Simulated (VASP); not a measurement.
```
CELL_PARAMETERS angstrom
      0.00000     2.73000     2.73000
      2.73000     0.00000     2.73000
      2.73000     2.73000     0.00000
ATOMIC_POSITIONS crystal
  Mg 0.98718 0.01282 0.03114
  Se 0.50000 0.50000 0.50000
```

All values below come from PBE GGA, VASP's PBE PAW potentials (set 64) (plane waves; VASP). Run with 400 eV cut-off, 6×6×6 Γ-centred mesh, Gaussian smearing of 0.050 eV, potentials Mg Se.

Problem. The ions are relaxed. Predict the relaxed structure.

Solution. 
```
CELL_PARAMETERS angstrom
      0.00000     2.73000     2.73000
      2.73000     0.00000     2.73000
      2.73000     2.73000     0.00000
ATOMIC_POSITIONS crystal
  Mg 0.99398 0.00602 0.01559
  Se 0.49320 0.50680 0.51554
```
Space group Fm-3m (225), at a tolerance of 0.03 Å.

Problem. How much energy does the relaxation gain?

Solution. The energy (σ→0) changes by -10.5 meV/atom, in 5 ionic steps.

```json
[
 {"step": "1", "E(σ→0) (eV)": "-7.4596", "max force (eV/Å)": "0.333", "pressure (GPa)": "2.01", "volume (Å³)": "40.69"},
 {"step": "2", "E(σ→0) (eV)": "-7.4688", "max force (eV/Å)": "0.244", "pressure (GPa)": "1.83", "volume (Å³)": "40.69"},
 {"step": "3", "E(σ→0) (eV)": "-7.4806", "max force (eV/Å)": "0.011", "pressure (GPa)": "1.58", "volume (Å³)": "40.69"},
 {"step": "4", "E(σ→0) (eV)": "-7.4806", "max force (eV/Å)": "0.011", "pressure (GPa)": "1.58", "volume (Å³)": "40.69"},
 {"step": "5", "E(σ→0) (eV)": "-7.4806", "max force (eV/Å)": "0.007", "pressure (GPa)": "1.58", "volume (Å³)": "40.69"}
]
```

The compound is MgSe in the rock salt structure. In the starting cell atoms are displaced from their ideal sites. This run relaxes the ions in a fixed cell. Symmetry was kept, so distortions that lower it aren't found.
